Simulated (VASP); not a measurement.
# Zn2Se: phonons from a supercell, part 2 of 3

How does the lattice of Zn2Se vibrate? The cell is invented: it takes the structure of a Materials Project entry for Cu2Se (space group 225 there), with some of its atoms replaced by other elements, volume scaled by an estimate. It may not be a known or stable phase.

VASP 6.6.1; PBE; plane waves and PAW (Se, Zn); invented cell.

So far. Step 2 (Relax the host): The run ended after 4 ionic steps, 0.119 eV below its first step, once forces and stress met EDIFFG = -0.02. The relaxed cell has a = 6.402 Å (conventional setting).

## 3. Tight relaxation

Force constants are second derivatives, so residual forces and stress must first be far smaller than in an ordinary relaxation. Smearing, mesh and cutoff differ from the relaxation before, which can move the cell too.

Contents of INCAR:

```
SYSTEM = Zn2Se
PREC = Accurate
ENCUT = 350
EDIFF = 1E-08
NELM = 120
ISMEAR = 1
SIGMA = 0.2
LREAL = .FALSE.
ALGO = Fast
GGA = PE
NBANDS = 21
LORBIT = 11
LWAVE = .FALSE.
LCHARG = .FALSE.
KPAR = 4
IBRION = 1
NSW = 30
ISIF = 3
EDIFFG = -0.002
POTIM = 0.4
```

Contents of POSCAR:

```
Zn2Se
1.0
    0.0000000000      3.2010780896      3.2010780896
    3.2010780896      0.0000000000      3.2010780896
    3.2010780896      3.2010780896      0.0000000000
Se Zn
1 2
Direct
    0.0000000000      0.0000000000      0.0000000000
    0.7500000000      0.7500000000      0.7500000000
    0.2500000000      0.2500000000      0.2500000000
```

Contents of KPOINTS:

```
Automatic mesh
0
Gamma
9 9 9
0 0 0
```

The projector-augmented-wave data sets are Se and Zn (PBE family, release 64).

Started as:

```
> mpirun -np 4 vasp_std
```

The log of the run:

```text
[... set-up lines as in an earlier step ...]
 entering main loop
       N       E                     dE             d eps       ncg     rms          rms(c)
DAV:   1     0.134218219598E+03    0.13422E+03   -0.11602E+04  1470   0.136E+03
DAV:   2     0.275663080447E+01   -0.13146E+03   -0.12664E+03  1525   0.278E+02
DAV:   3    -0.557314615090E+01   -0.83298E+01   -0.82229E+01  1710   0.739E+01
DAV:   4    -0.568714116503E+01   -0.11400E+00   -0.11357E+00  1595   0.857E+00
DAV:   5    -0.568779708480E+01   -0.65592E-03   -0.65588E-03  1675   0.590E-01    0.586E+00
RMM:   6    -0.547601156615E+01    0.21179E+00   -0.57824E-01  1470   0.690E+00    0.368E+00
RMM:   7    -0.546553408903E+01    0.10477E-01   -0.78463E-02  1470   0.276E+00    0.149E+00
RMM:   8    -0.546448385338E+01    0.10502E-02   -0.11590E-02  1470   0.764E-01    0.459E-01
RMM:   9    -0.546425557482E+01    0.22828E-03   -0.28572E-03  1470   0.531E-01    0.894E-02
RMM:  10    -0.546430176619E+01   -0.46191E-04   -0.67202E-04  1471   0.253E-01    0.475E-02
RMM:  11    -0.546431970854E+01   -0.17942E-04   -0.18462E-04  1470   0.147E-01    0.453E-03
RMM:  12    -0.546432251389E+01   -0.28054E-05   -0.23293E-05  1471   0.408E-02    0.114E-02
RMM:  13    -0.546432245810E+01    0.55795E-07   -0.86369E-06  1472   0.312E-02    0.210E-03
RMM:  14    -0.546432249870E+01   -0.40604E-07   -0.11787E-06  1471   0.102E-02    0.115E-03
RMM:  15    -0.546432252672E+01   -0.28019E-07   -0.29021E-07  1453   0.523E-03    0.238E-04
RMM:  16    -0.546432252137E+01    0.53478E-08   -0.73398E-08  1298   0.239E-03
   1 F= -.54643225E+01 E0= -.54636295E+01  d E =-.546432E+01
 BRION: g(F)=  0.105E-43 g(S)=  0.129E-02
 bond charge predicted
       N       E                     dE             d eps       ncg     rms          rms(c)
DAV:   1    -0.548300977762E+01   -0.18687E-01   -0.23275E-01  1735   0.789E+00    0.961E-01
RMM:   2    -0.546725851187E+01    0.15751E-01   -0.61015E-02  1471   0.287E+00    0.325E-01
RMM:   3    -0.546568414444E+01    0.15744E-02   -0.14520E-03  1471   0.299E-01    0.164E-01
RMM:   4    -0.546519871788E+01    0.48543E-03   -0.47491E-04  1470   0.157E-01    0.544E-02
RMM:   5    -0.546514531665E+01    0.53401E-04   -0.14432E-04  1470   0.149E-01    0.194E-02
RMM:   6    -0.546514185991E+01    0.34567E-05   -0.28964E-05  1472   0.514E-02    0.503E-03
RMM:   7    -0.546514353699E+01   -0.16771E-05   -0.39523E-06  1470   0.212E-02    0.382E-03
RMM:   8    -0.546514334601E+01    0.19098E-06   -0.23072E-06  1470   0.146E-02    0.610E-04
RMM:   9    -0.546514334410E+01    0.19090E-08   -0.22514E-07  1465   0.496E-03    0.423E-04
RMM:  10    -0.546514331864E+01    0.25459E-07   -0.53048E-08  1285   0.207E-03    0.112E-04
RMM:  11    -0.546514329806E+01    0.20581E-07   -0.12839E-08   912   0.112E-03    0.211E-04
RMM:  12    -0.546514330170E+01   -0.36443E-08   -0.58096E-09   855   0.787E-04
   2 F= -.54651433E+01 E0= -.54644152E+01  d E =-.820780E-03
[...]
3 F= -.54652367E+01 E0= -.54644911E+01  d E =-.933715E-04
 BRION: g(F)=  0.122E-43 g(S)=  0.158E-05 retain N=  1 mean eig= 1.64
 eig:   1.639
 bond charge predicted
       N       E                     dE             d eps       ncg     rms          rms(c)
DAV:   1    -0.546529600089E+01   -0.59324E-04   -0.76510E-04  1770   0.447E-01    0.554E-02
RMM:   2    -0.546524375459E+01    0.52246E-04   -0.20815E-04  1471   0.167E-01    0.186E-02
RMM:   3    -0.546523820893E+01    0.55457E-05   -0.51501E-06  1471   0.189E-02    0.947E-03
RMM:   4    -0.546523638670E+01    0.18222E-05   -0.17078E-06  1470   0.960E-03    0.314E-03
RMM:   5    -0.546523614505E+01    0.24165E-06   -0.50853E-07  1470   0.885E-03    0.117E-03
RMM:   6    -0.546523616091E+01   -0.15861E-07   -0.10339E-07  1402   0.306E-03    0.309E-04
RMM:   7    -0.546523621804E+01   -0.57126E-07   -0.14110E-08   898   0.122E-03    0.234E-04
RMM:   8    -0.546523621749E+01    0.55024E-09   -0.93631E-09   813   0.990E-04
   4 F= -.54652362E+01 E0= -.54644884E+01  d E =0.455703E-06
 BRION: g(F)=  0.426E-43 g(S)=  0.761E-06 retain N=  1 mean eig= 0.97
 eig:   0.967
 reached required accuracy - stopping structural energy minimisation
```

The job ended after 18 s (4 MPI ranks of AMD EPYC 9R14 (Zen 4), shared host; peak memory 0.57 GiB; 70 s of CPU time).

Parts of OUTCAR (step 3):

```text
  LATTYP: Found a face centered cubic cell.
 ALAT       =     6.4021561792

The static configuration has the point symmetry O_h .

 Found     35 irreducible k-points:

   k-points           NKPTS =     35   k-points in BZ     NKDIM =     35   number of bands    NBANDS=     21

   ENCUT  =  350.0 eV  25.72 Ry    5.07 a.u.   6.91  6.91  6.91*2*pi/ulx,y,z

   NELECT =      30.0000    total number of electrons

 E-fermi :   2.6231

 k-point     1 :       0.0000    0.0000    0.0000
  band No.  band energies     occupation
    ...
     11      -4.2716      2.00000
     12      -0.8350      2.00000
     13       0.1571      2.00000
     14       0.1571      2.00000
     15       0.1571      2.00000
     16       4.3171     -0.00000
     17       4.3171     -0.00000
     18       4.3171     -0.00000
     19       4.4329     -0.00000
     20       9.5831      0.00000
    ...

 k-point     2 :       0.1111    0.0000    0.0000
  band No.  band energies     occupation
    ...
     11      -4.2887      2.00000
     12      -1.4557      2.00000
     13       0.0632      2.00000
     14       0.0632      2.00000
     15       0.6082      2.00000
     16       3.3258     -0.00001
     17       4.5091     -0.00000
     18       4.5091     -0.00000
     19       5.9229     -0.00000
     20       8.7180      0.00000
    ...

  Total       -0.0044400     -0.0044400     -0.0044400      0.0000000      0.0000000     -0.0000000
  in kB       -0.1072894     -0.1072894     -0.1072894      0.0000000      0.0000000     -0.0000000
  external PRESSURE =      -0.1072894 kB  Pullay stress =       0.0000000 kB

  energy-cutoff  :      350.00
  volume of cell :       66.30
      direct lattice vectors                 reciprocal lattice vectors
    -0.000000000  3.212442117  3.212442117    -0.155644828  0.155644828  0.155644828
     3.212442117 -0.000000000  3.212442117     0.155644828 -0.155644828  0.155644828
     3.212442117  3.212442117 -0.000000000     0.155644828  0.155644828 -0.155644828

 POSITION                                       TOTAL-FORCE (eV/Angst)
 -----------------------------------------------------------------------------------
      0.00000     -0.00000      0.00000        -0.000000     -0.000000     -0.000000
      4.81866      4.81866      4.81866         0.000000      0.000000      0.000000
      1.60622      1.60622      1.60622        -0.000000     -0.000000     -0.000000
 -----------------------------------------------------------------------------------
    total drift:                                0.000000      0.000000      0.000000

  FREE ENERGIE OF THE ION-ELECTRON SYSTEM (eV)
  ---------------------------------------------------
  free  energy   TOTEN  =        -5.4652362175 eV

  energy  without entropy=       -5.4629927527  energy(sigma->0) =       -5.46448840

 total charge
# of ion       s       p       d       tot
------------------------------------------
    1        1.518   2.185   0.049   3.751
    2        0.655   0.233   9.743  10.631
    3        0.655   0.233   9.743  10.631
--------------------------------------------------
tot          2.827   2.650  19.536  25.013

[... 3 parts as in an earlier step ...]

[... 7 further parts left out ...]
```

CONTCAR:

```
Zn2Se
   1.00000000000000
    -0.0000000000000000    3.2124421170304442    3.2124421170304442
     3.2124421170304442   -0.0000000000000000    3.2124421170304442
     3.2124421170304442    3.2124421170304442   -0.0000000000000000
  Se              Zn
     1     2
Direct
    -0.0000000000000000    0.0000000000000000   -0.0000000000000000
     0.7500000000000000    0.7500000000000000    0.7500000000000000
     0.2500000000000000    0.2500000000000000    0.2500000000000000
```

The steps of the relaxation:

| step | energy less that of the first step (eV) | largest force (eV/Å) | pressure (GPa) | volume (Å³) |
| --- | --- | --- | --- | --- |
| 1 | 0.0000 | 0.0000 | 0.45 | 65.60 |
| 2 | -0.0008 | 0.0000 | 0.14 | 66.07 |
| 3 | -0.0009 | 0.0000 | 0.02 | 66.28 |
| 4 | -0.0009 | 0.0000 | -0.01 | 66.30 |

| conventional cell, symmetrised | before | after | change |
| --- | --- | --- | --- |
| a (Å) | 6.402 | 6.425 | +0.4 % |
| b (Å) | 6.402 | 6.425 | +0.4 % |
| c (Å) | 6.402 | 6.425 | +0.4 % |
| volume (Å³/atom) | 21.87 | 22.10 | +1.1 % |

The relaxed structure:

```
Se Zn
1.0
     0.00000    3.21244    3.21244
     3.21244    0.00000    3.21244
     3.21244    3.21244    0.00000
Se Zn
1 2
Direct
  0.00000 0.00000 0.00000
  0.75000 0.75000 0.75000
  0.25000 0.25000 0.25000
```

Numbers from this step:

* electronic cycles: 45
* free energy (TOTEN): -5.465 eV
* energy at zero smearing: -5.464 eV
* Fermi energy: 2.623 eV
* pressure: -0.01073 GPa

The run ended after 4 ionic steps, 0.001 eV below its first step, once forces and stress met EDIFFG = -0.002.

## 4. Force constants in the supercell

System of this step: Zn2Se. It takes space group Fm-3m (No. 225, cubic). The conventional cell has a = 6.425 Å, b = 6.425 Å, c = 6.425 Å, α = 90.00°, β = 90.00°, γ = 90.00°. Nearest to Se lie 8 Zn at 2.78 Å. Nearest to Zn lie 4 Se at 2.78 Å. it takes the structure of a Materials Project entry for Cu2Se (space group 225 there), with some of its atoms replaced by other elements, volume scaled by an estimate. Farther neighbours and most contacts between anions are not listed.

Each independent atom is moved by 0.015 Å both ways; the forces give the force constants out to half the supercell.

Contents of INCAR:

```
SYSTEM = Zn2Se
PREC = Accurate
ENCUT = 350
EDIFF = 1E-07
NELM = 120
ISMEAR = 1
SIGMA = 0.2
LREAL = .FALSE.
ALGO = Fast
GGA = PE
NBANDS = 148
LWAVE = .FALSE.
LCHARG = .FALSE.
KPAR = 4
IBRION = 6
NSW = 1
NFREE = 2
POTIM = 0.015
ISIF = 0
ADDGRID = .TRUE.
```

Contents of POSCAR:

```
Zn2Se
1.0
    0.0000000000      6.4248842340      6.4248842340
    6.4248842340      0.0000000000      6.4248842340
    6.4248842340      6.4248842340      0.0000000000
Se Zn
8 16
Direct
    0.0000000000      0.0000000000      0.0000000000
    0.0000000000      0.0000000000      0.5000000000
    0.0000000000      0.5000000000      0.0000000000
    0.0000000000      0.5000000000      0.5000000000
    0.5000000000      0.0000000000      0.0000000000
    0.5000000000      0.0000000000      0.5000000000
    0.5000000000      0.5000000000      0.0000000000
    0.5000000000      0.5000000000      0.5000000000
    0.3750000000      0.3750000000      0.3750000000
    0.3750000000      0.3750000000      0.8750000000
    0.3750000000      0.8750000000      0.3750000000
    0.3750000000      0.8750000000      0.8750000000
    0.8750000000      0.3750000000      0.3750000000
    0.8750000000      0.3750000000      0.8750000000
    0.8750000000      0.8750000000      0.3750000000
    0.8750000000      0.8750000000      0.8750000000
    0.1250000000      0.1250000000      0.1250000000
    0.1250000000      0.1250000000      0.6250000000
    0.1250000000      0.6250000000      0.1250000000
    0.1250000000      0.6250000000      0.6250000000
    0.6250000000      0.1250000000      0.1250000000
    0.6250000000      0.1250000000      0.6250000000
    0.6250000000      0.6250000000      0.1250000000
    0.6250000000      0.6250000000      0.6250000000
```

Contents of KPOINTS:

```
Automatic mesh
0
Gamma
4 4 4
0 0 0
```

Started as:

```
> mpirun -np 4 vasp_std
```

The log of the run:

```text
[banner, memory and clock lines left out]
running    4 mpi-ranks, on    1 nodes
 distrk:  each k-point on    1 cores,    4 groups
 distr:  one band on    1 cores,    1 groups

 POSCAR found type information on POSCAR SeZn
 POSCAR found :  2 types and      24 ions
|                                                                             |
|               ----> ADVICE to this user running VASP <----                  |
|                                                                             |
|     You have a (more or less) 'large supercell' and for larger cells it     |
|     might be more efficient to use real-space projection operators.         |
|     Therefore, try LREAL= Auto in the INCAR file.                           |
|     Mind: For very accurate calculation, you might also keep the            |
|     reciprocal projection scheme (i.e. LREAL=.FALSE.).                      |
|                                                                             |

 LDA part: xc-table for (Slater+PW92), standard interpolation
 POSCAR, INCAR and KPOINTS ok, starting setup
 FFT: planning ... GRIDC
 FFT: planning ... GRID_SOFT
 FFT: planning ... GRID
 WAVECAR not read
 entering main loop
       N       E                     dE             d eps       ncg     rms          rms(c)
DAV:   1     0.172148931997E+04    0.17215E+04   -0.84569E+04  2368   0.155E+03
DAV:   2     0.212944240511E+03   -0.15085E+04   -0.14495E+04  2368   0.395E+02
DAV:   3    -0.266817024920E+02   -0.23963E+03   -0.22717E+03  2544   0.145E+02
DAV:   4    -0.450978362013E+02   -0.18416E+02   -0.17836E+02  2688   0.374E+01
DAV:   5    -0.454610892598E+02   -0.36325E+00   -0.36090E+00  2560   0.454E+00    0.163E+01
RMM:   6    -0.437220830818E+02    0.17390E+01   -0.53567E+00  2368   0.796E+00    0.103E+01
RMM:   7    -0.436448022723E+02    0.77281E-01   -0.11822E+00  2371   0.361E+00    0.325E+00
RMM:   8    -0.436418182215E+02    0.29841E-02   -0.17234E-01  2396   0.120E+00    0.101E+00
RMM:   9    -0.436351084991E+02    0.67097E-02   -0.41827E-02  2368   0.696E-01    0.325E-01
RMM:  10    -0.436349761503E+02    0.13235E-03   -0.60699E-03  2402   0.280E-01    0.886E-02
RMM:  11    -0.436353636146E+02   -0.38746E-03   -0.15763E-03  2384   0.102E-01    0.309E-02
RMM:  12    -0.436353928355E+02   -0.29221E-04   -0.27837E-04  2380   0.513E-02    0.194E-02
RMM:  13    -0.436354047610E+02   -0.11926E-04   -0.10101E-04  2390   0.385E-02    0.176E-02
RMM:  14    -0.436354019542E+02    0.28068E-05   -0.26276E-05  2411   0.192E-02    0.324E-03
RMM:  15    -0.436354024226E+02   -0.46835E-06   -0.50490E-06  2403   0.547E-03    0.308E-03
RMM:  16    -0.436354024360E+02   -0.13439E-07   -0.40013E-07  1580   0.164E-03
   1 F= -.43635402E+02 E0= -.43633549E+02  d E =-.555895E-02
 Found     2 degrees of freedom:
 Finite differences POTIM= 0.01500 DOF=   2
 bond charge predicted
       N       E                     dE             d eps       ncg     rms          rms(c)
DAV:   1    -0.436346981716E+02    0.70425E-03   -0.17003E-01  3992   0.643E-01    0.124E-01
RMM:   2    -0.436352742987E+02   -0.57613E-03   -0.62183E-03  3848   0.163E-01    0.305E-02
RMM:   3    -0.436353270948E+02   -0.52796E-04   -0.67921E-04  3879   0.593E-02    0.198E-02
RMM:   4    -0.436353342346E+02   -0.71397E-05   -0.11385E-04  3936   0.293E-02    0.110E-02
RMM:   5    -0.436353349943E+02   -0.75971E-06   -0.21617E-05  3891   0.140E-02    0.629E-03
RMM:   6    -0.436353354420E+02   -0.44773E-06   -0.45162E-06  3595   0.555E-03    0.332E-03
RMM:   7    -0.436353355065E+02   -0.64516E-07   -0.88428E-07  2909   0.244E-03
   2 F= -.43635336E+02 E0= -.43633481E+02  d E =-.556208E-02
[...]
3 F= -.43635336E+02 E0= -.43633481E+02  d E =-.556211E-02
[...]
4 F= -.43635249E+02 E0= -.43633397E+02  d E =-.555708E-02
 Finite differences progress:
  Degree of freedom:   2/  2
  Displacement:        1/  2
  Total:               3/  4
 bond charge predicted
       N       E                     dE             d eps       ncg     rms          rms(c)
DAV:   1    -0.436345454469E+02    0.70367E-03   -0.34151E+00  5472   0.485E+00    0.949E-02
RMM:   2    -0.436351659756E+02   -0.62053E-03   -0.63879E-03  5328   0.263E-01    0.537E-02
RMM:   3    -0.436352380889E+02   -0.72113E-04   -0.77047E-04  5332   0.915E-02    0.272E-02
RMM:   4    -0.436352470416E+02   -0.89527E-05   -0.12794E-04  5455   0.416E-02    0.104E-02
RMM:   5    -0.436352493841E+02   -0.23425E-05   -0.21891E-05  5349   0.157E-02    0.495E-03
RMM:   6    -0.436352497340E+02   -0.34992E-06   -0.43350E-06  5409   0.777E-03    0.352E-03
RMM:   7    -0.436352498083E+02   -0.74313E-07   -0.81331E-07  4786   0.303E-03
   5 F= -.43635250E+02 E0= -.43633397E+02  d E =-.555720E-02
 Finite differences progress:
  Degree of freedom:   2/  2
  Displacement:        2/  2
  Total:               4/  4
```

It took 10 min on 4 MPI ranks; peak memory 5 GiB.

[end of part 2 of 3]

[Lines on the potential files, build, host, timing and source positions are cut from VASP's logs without a mark.]

[Logs are printed without paths, hosts, clocks, repeated set-up lines and the standing remarks that a program may print on its own settings, such as how far it seeks lower states.]

[Hosts, paths, dates, database ids (printed as entryN), source tags and the programs' standing remarks are cut or masked in the printed files.]

[Runs that stopped without an error message from VASP are left out.]
